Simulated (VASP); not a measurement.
```xyz
2
Lattice="1.4510 -2.5132 0.0000 1.4510 2.5132 0.0000 0.0000 0.0000 4.5999" Properties=species:S:1:pos:R:3 pbc="T T T"
Ti     1.4510     0.8377     1.1500
Ti     1.4510    -0.8377     3.4499
```

These are vdW-DF-cx, VASP's PBE PAW potentials (set 64) (plane waves; VASP 6.6.1) values and carry that method's errors. Numerical set-up: 520 eV cut-off, 16×16×9 Γ-centred mesh, tetrahedra with Blöchl corrections, potentials Ti_sv.

Tabulate the total density of states (states/eV per cell) against energy (eV; zero at the valence-band maximum or, without a gap, the Fermi level).

```
E (eV) | DOS (states/eV)
    -9.96 |  0.00
    -9.75 |  0.00
    -9.55 |  0.00
    -9.24 |  0.00
    -9.04 |  0.00
    -8.83 |  0.00
    -8.63 |  0.00
    -8.32 |  0.00
    -8.12 |  0.00
    -7.91 |  0.00
    -7.71 |  0.00
    -7.50 |  0.00
    -7.20 |  0.00
    -6.99 |  0.00
    -6.79 |  0.00
    -6.58 |  0.00
    -6.28 |  0.00
    -6.07 |  0.06
    -5.87 | # 0.10
    -5.66 | # 0.13
    -5.46 | # 0.16
    -5.15 | # 0.20
    -4.95 | # 0.24
    -4.74 | ## 0.27
    -4.54 | ## 0.32
    -4.23 | ## 0.34
    -4.02 | ## 0.37
    -3.82 | ### 0.44
    -3.62 | ### 0.51
    -3.41 | ### 0.59
    -3.10 | ##### 0.80
    -2.90 | ####### 1.14
    -2.69 | ########### 1.86
    -2.49 | ########### 1.95
    -2.29 | ############ 2.02
    -1.98 | ############## 2.49
    -1.77 | ################## 3.16
    -1.57 | ############ 2.08
    -1.36 | ############ 2.05
    -1.06 | ################ 2.82
    -0.85 | ###################### 3.81
    -0.65 | ##################### 3.63
    -0.44 | ########## 1.75
    -0.24 | ######## 1.41
     0.07 | ############### 2.59
     0.27 | ######################### 4.34
     0.48 | ######################## 4.07
     0.68 | ####################### 3.91
     0.99 | ############################## 5.16
     1.19 | ######################### 4.33
     1.40 | ################## 3.01
     1.60 | ########## 1.70
     1.81 | ######## 1.33
     2.12 | ######## 1.38
     2.32 | ###### 1.08
     2.52 | ##### 0.94
     2.73 | ##### 0.85
     3.04 | #### 0.68
     3.24 | ## 0.33
     3.44 | # 0.17
```
Within 2 eV below the Fermi level the largest weight inside VASP's projection spheres is Ti d.

The compound is Ti in the hcp structure. It was relaxed first.
